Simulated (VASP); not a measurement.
VASP runs on TaS₂ (space group P-3m1) share one base input (PBE GGA, plane waves, VASP's PBE PAW potentials (set 64)) and change the settings named in each case.

**INCAR**
```
ALGO=Normal
EDIFF=1E-6
ENCUT=300
GGA=PE
ISIF=2
ISMEAR=-1
LASPH=.True.
LCHARG=.False.
LMAXMIX=6
LREAL=.False.
LWAVE=.False.
NELM=100
PREC=Accurate
SIGMA=0.1
SYSTEM=TaS2
```

KPOINTS:
```
Automatic mesh
0
Gamma
15 15 7
0 0 0
```

POSCAR:
```
TaS2
1
    3.3828600000     0.0000000000     0.0000000000
   -1.6914300000     2.9296430000     0.0000000000
    0.0000000000     0.0000000000     6.1679800000
Ta S
1 2
Direct
  0.0000000000   0.0000000000   0.0000000000
  0.6666670000   0.3333330000   0.7542800000
  0.3333330000   0.6666670000   0.2457200000
```

POTCAR, in this order: Ta_pv S (PBE.64 set). Program: vasp_std.

| change | E (eV/atom) | P (GPa) | −TS (eV) |
|---|---|---|---|
| base run | -7.7112 | 0.92 | -0.0488 |
| GGA = PS | -8.1774 | -3.12 | -0.0487 |
| GGA_COMPAT = .FALSE., LNONCOLLINEAR = .TRUE., LSORBIT = .TRUE., MAGMOM = 0.0 0.0 0.0 0.0 0.0 0.0 0.0 0.0 0.0, program vasp_ncl | -7.9348 | 1.02 | -0.0499 |
| KPOINTS 1×1×1 Γ-centred mesh | ? | ? | ? |
| LDAU = .TRUE., LDAUJ = 0 0, LDAUL = 2 -1, LDAUTYPE = 2, LDAUU = 6.0 0 | -6.0156 | 6.61 | -0.0435 |

Problem. Fill in the missing entries.

Solution. 
- KPOINTS 1×1×1 Γ-centred mesh, E (eV/atom): -4.0281
- KPOINTS 1×1×1 Γ-centred mesh, P (GPa): 31.63
- KPOINTS 1×1×1 Γ-centred mesh, −TS (eV): -0.2696

Energies of different potentials or functionals have different zeros.

The structure comes from a computed database's TaS2 entry (P-3m1); how it stands against other phases isn't given here. The cell was not relaxed at this level. The electron count is odd and the run is not spin-polarised, which forces a metal.
